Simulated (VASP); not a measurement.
# KSeO3 (Pm-3m) in VASP: relaxation of cell and atoms with r2SCAN

Aim: the relaxation of cell and atoms of KSeO3 with r2SCAN.

All numbers are computed with VASP 6.6.1; they aren't measurements. Logs are shortened: lines on timing, memory, paths and dates and some standing lists are left out, and cuts for length are marked.

### Step 1. The cell of the first run

It takes space group Pm-3m (No. 221, cubic). Conventional cell: a = 4.000 Å, b = 4.000 Å, c = 4.000 Å, α = 90.00°, β = 90.00°, γ = 90.00°. K (site symmetry m-3m) has 12 O at 2.83 Å and 8 Se at 3.46 Å within 3.7 Å. Se (site symmetry m-3m) has 6 O at 2.00 Å within 2.6 Å. O (site symmetry 4/mmm) has 2 Se at 2.00 Å within 2.6 Å.

### Step 2. Relaxation of cell and atoms, r2SCAN

The input, POSCAR:

```
KSeO3
1.0
    4.0000000000      0.0000000000      0.0000000000
    0.0000000000      4.0000000000      0.0000000000
    0.0000000000      0.0000000000      4.0000000000
K Se O
1 1 3
Direct
    0.0000000000      0.0000000000      0.0000000000
    0.5000000000      0.5000000000      0.5000000000
    0.5000000000      0.5000000000      0.0000000000
    0.0000000000      0.5000000000      0.5000000000
    0.5000000000      0.0000000000      0.5000000000
```

The input, INCAR.step1:

```
ALGO = Normal
EDIFF = 1E-4
ENCUT = 600
GGA = PE
ISMEAR = -1
LASPH = T
LCHARG = F
LREAL = F
LWAVE = T
NELM = 80
PREC = Accurate
SIGMA = 0.1
```

The input, INCAR.step2:

```
ALGO = Normal
EDIFF = 1E-6
EDIFFG = -0.02
ENCUT = 600
IBRION = 2
ISIF = 3
ISMEAR = -1
ISTART = 1
LASPH = T
LCHARG = F
LMIXTAU = T
LREAL = F
LWAVE = F
METAGGA = R2SCAN
NELM = 80
NSW = 80
PREC = Accurate
SIGMA = 0.1
```

The input, KPOINTS:

```
k-points
0
Gamma
  11 11 11
```

Potentials or basis: VASP PAW PBE potentials, release 64 (K_sv, Se, O).

The run is started by

```
$ cat potpaw_PBE.64/K_sv/POTCAR potpaw_PBE.64/Se/POTCAR potpaw_PBE.64/O/POTCAR > POTCAR
$ cp INCAR.step1 INCAR
$ mpirun -np 1 vasp_std > vasp.out
$ cp INCAR.step2 INCAR
$ mpirun -np 1 vasp_std > vasp.out
```

OUTCAR:

```text
EDIFF = 1E-6
   EDIFFG = -0.02
   ENCUT = 600
   IBRION = 2
   ISIF = 3
   ISMEAR = -1
   ISTART = 1
   LASPH = T
   LREAL = F
   METAGGA = R2SCAN
   NELM = 80
   NSW = 80
   PREC = Accurate

 ion  position               nearest neighbor table
   1  0.000  0.000  0.000-   3 2.83   4 2.83   5 2.83   4 2.83   5 2.83   3 2.83   4 2.83   4 2.83
                             3 2.83   5 2.83   5 2.83   3 2.83
   2  0.500  0.500  0.500-   3 2.00   4 2.00   5 2.00   3 2.00   5 2.00   4 2.00
   3  0.500  0.500  0.000-   2 2.00   2 2.00   1 2.83   1 2.83   1 2.83   1 2.83
   4  0.000  0.500  0.500-   2 2.00   2 2.00   1 2.83   1 2.83   1 2.83   1 2.83
   5  0.500  0.000  0.500-   2 2.00   2 2.00   1 2.83   1 2.83   1 2.83   1 2.83

  LATTYP: Found a simple cubic cell.
 ALAT       =     4.0000000000

  Lattice vectors:

 A1 = (   4.0000000000,   0.0000000000,   0.0000000000)
 A2 = (   0.0000000000,   4.0000000000,   0.0000000000)
 A3 = (   0.0000000000,   0.0000000000,   4.0000000000)

Analysis of symmetry for initial positions (statically):
=====================================================================
 Subroutine PRICEL returns:
 Original cell was already a primitive cell.

 Routine SETGRP: Setting up the symmetry group for a
 simple cubic supercell.

 Subroutine GETGRP returns: Found 48 space group operations
 (whereof 48 operations were pure point group operations)
 out of a pool of 48 trial point group operations.

The static configuration has the point symmetry O_h .

Analysis of symmetry for dynamics (positions and initial velocities):
=====================================================================
 Subroutine PRICEL returns:
 Original cell was already a primitive cell.

 Routine SETGRP: Setting up the symmetry group for a
 simple cubic supercell.

 Subroutine GETGRP returns: Found 48 space group operations
 (whereof 48 operations were pure point group operations)
 out of a pool of 48 trial point group operations.

The dynamic configuration has the point symmetry O_h .

 Subroutine INISYM returns: Found 48 space group operations
 (whereof 48 operations are pure point group operations),
 and found     1 'primitive' translations

----------------------------------------------------------------------------------------

                                     Primitive cell

[... 102 lines left out ...]
   ISIF   =      3    stress and relaxation
   ISYM   =      2    0-nonsym 1-usesym 2-fastsym
   POTIM  = 0.5000    time-step for ionic-motion
   TEBEG  =    0.0;   TEEND  =   0.0 temperature during run
   PSTRESS=    0.0 pullay stress
   NELECT =      33.0000    total number of electrons
   NUPDOWN=      -1.0000    fix difference up-down
   EMIN   =  10.00;   EMAX   =-10.00  energy-range for DOS
   EFERMI =   0.00;   METHOD = LEGACY
   ISMEAR =    -1;   SIGMA  =   0.10  broadening in eV -4-tet -1-fermi 0-gaus
   EFERMI_NEDOS =   21; number of points for ismear=-14 and -15
   IALGO  =     38    algorithm
   IMIX   =      4    mixing-type and parameters
     AMIX     =   0.40;   BMIX     =  1.00
     AMIX_MAG =   1.60;   BMIX_MAG =  1.00
  volume/ion in A,a.u.               =      12.80        86.38
  Fermi-wavevector in a.u.,A,eV,Ry     =   1.312762  2.480761 23.447536  1.723345
  Thomas-Fermi vector in A             =   2.443132
   LORBIT       =      0    0 simple, 1 ext, 2 COOP (PROOUT), +10 PAW based schemes
   METAGGA = R2SCAN    functional components
   LHFCALC =     F    Hartree Fock is set to
   AEXX    =    0.0000 exact exchange contribution
   IVDW    =     0    specifies the selected vdW correction
   LEPSILON=     F    determine dielectric tensor
   LRPA    =     F    only Hartree local field effects (RPA)
 conjugate gradient relaxation of ions
 non-spin polarized calculation
  energy-cutoff  :      600.00
  volume of cell :       64.00
 maximum number of plane-waves:      2179
 NGX is ok and might be reduce to    32
   NGX = 15   NGY = 15   NGZ = 15

--------------------------------------- Ionic step        1  -------------------------------------------

 number of electron      32.9999997 magnetization

 Free energy of the ion-electron system (eV)
  ---------------------------------------------------
  ext. energy  EPLUGINS =         0.00000000
  ---------------------------------------------------
  free energy    TOTEN  =       -42.11908092 eV

  energy without entropy =      -42.05049120  energy(sigma->0) =      -42.08478606

------------------------ aborting loop because EDIFF is reached ----------------------------------------

  FORCE on cell =-STRESS in cart. coord.  units (eV):
  Direction    XX          YY          ZZ          XY          YZ          ZX
  --------------------------------------------------------------------------------------
  -------------------------------------------------------------------------------------
  Total       -3.8139755     -3.8139755     -3.8139755      0.0000000     -0.0000000     -0.0000000
  in kB      -95.4791422    -95.4791422    -95.4791422      0.0000000     -0.0000000     -0.0000000
  external PRESSURE =     -95.4791422 kB  Pullay stress =       0.0000000 kB
[... 65 lines left out ...]
--------------------------------------- Ionic step        3  -------------------------------------------

 number of electron      32.9999989 magnetization

 Free energy of the ion-electron system (eV)
  ---------------------------------------------------
  ext. energy  EPLUGINS =         0.00000000
  ---------------------------------------------------
  free energy    TOTEN  =       -42.33033961 eV

  energy without entropy =      -42.30403978  energy(sigma->0) =      -42.31718969

 E-fermi :   2.7730     XC(G=0): -11.6456

 val. band max:        2.7582285164   @ k =   0.4545   0.0909   0.0000
 cond. band min:       2.8042128907   @ k =   0.4545   0.0909   0.0909
 fundamental gap:      0.0459843744
 Fermi energy:         2.7729613124

 k-point     1 :       0.0000    0.0000    0.0000
  band No.  band energies     occupation
      1     -25.4512      2.00000
      2     -19.1000      2.00000
      3     -15.0727      2.00000
      4     -15.0727      2.00000
      5      -8.3861      2.00000
      6      -8.3861      2.00000
[... 541 lines left out ...]
     19      11.8481      0.00000
     20      12.0134      0.00000

 [... further k-points ...]

------------------------ aborting loop because EDIFF is reached ----------------------------------------

  FORCE on cell =-STRESS in cart. coord.  units (eV):
  Direction    XX          YY          ZZ          XY          YZ          ZX
  --------------------------------------------------------------------------------------
  -------------------------------------------------------------------------------------
  Total        0.0319042      0.0319042      0.0319042     -0.0000000      0.0000000     -0.0000000
  in kB        0.8855168      0.8855168      0.8855168     -0.0000000      0.0000000     -0.0000000
  external PRESSURE =       0.8855168 kB  Pullay stress =       0.0000000 kB
[... 20 lines left out ...]
  FREE ENERGIE OF THE ION-ELECTRON SYSTEM (eV)
  ---------------------------------------------------
  free  energy   TOTEN  =       -42.3303396066 eV

  energy  without entropy=      -42.3040397829  energy(sigma->0) =      -42.31718969

 reached required accuracy - stopping structural energy minimisation
```

OUTCAR.step1:

```text
EDIFF = 1E-4
   ENCUT = 600
   GGA = PE
   ISMEAR = -1
   LASPH = T
[... 784 lines left out ...]
      2.00000      2.00000      2.00000         0.000000      0.000000      0.000000
      2.00000      2.00000      0.00000         0.000000      0.000000      0.000000
      0.00000      2.00000      2.00000         0.000000      0.000000      0.000000
      2.00000      0.00000      2.00000         0.000000      0.000000      0.000000
 -----------------------------------------------------------------------------------
    total drift:                                0.000000     -0.000000     -0.000000

  FREE ENERGIE OF THE ION-ELECTRON SYSTEM (eV)
  ---------------------------------------------------
  free  energy   TOTEN  =       -23.0594727975 eV

  energy  without entropy=      -22.9737231728  energy(sigma->0) =      -23.01659799
```

Wall time 10 min (1 thread of Intel Xeon 8259CL, shared host); peak memory 0.27 GiB.

What came out:

| Item | Value |
| --- | --- |
| Free energy | -42.3303 eV |
| Relaxed volume | 11.54 Å³/atom |
| Relaxed cell | a = 3.865 Å, b = 3.865 Å, c = 3.865 Å, α = 90.00°, β = 90.00°, γ = 90.00° |
| Space group after relaxing (to 0.1 Å) | Pm-3m (No. 221) |
| Energy gained by relaxing | 42.3 meV/atom |
| Ionic steps | 3 |
| Pressure after relaxing | 0.1 GPa |
| Band gap on the k mesh | zero (an odd number of electrons rules out a gap without spin polarisation) |

The path:
```tsv
step	energy change (eV)	largest force (eV/Å)	pressure (GPa)	volume (Å³)
1	0.0000	0.0000	-9.55	64.00
2	-0.2089	0.0000	1.22	57.19
3	-0.2113	0.0000	0.09	57.72
```

Final structure:
```
CELL_PARAMETERS angstrom
3.86474 0.00000 0.00000
0.00000 3.86474 0.00000
0.00000 0.00000 3.86474
ATOMIC_POSITIONS crystal
K 0.00000 0.00000 0.00000
Se 0.50000 0.50000 0.50000
O 0.50000 0.50000 0.00000
O 0.00000 0.50000 0.50000
O 0.50000 0.00000 0.50000
```

Caveat: the PAW data sets were made with another functional, which shifts forces and pressure a little; an odd number of electrons without spin polarisation forces a metal; a magnetic or distorted state may lie lower.

The gap in the log of VASP goes by the Fermi energy; the results here count the filled bands.